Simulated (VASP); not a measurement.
Take TiCo (CsCl type), from the solid elements, with no thermal terms, in VASP with PAW potentials, and its formation energy.

Q: One run gives -0.405 eV/atom. Which level is it?
(A) LDA
(B) PBEsol
(C) SCAN
(D) PBE

A: B, PBEsol.  The others give -0.461 (LDA), -0.344 (SCAN), -0.380 (PBE).

Only levels that ran to the end are used. Left out are those held back, those with too coarse a band path, GW runs whose mesh misses a band edge, hybrids' fits of cells that aren't cubic and levels without matching references; a question may draw on a part of the rest.
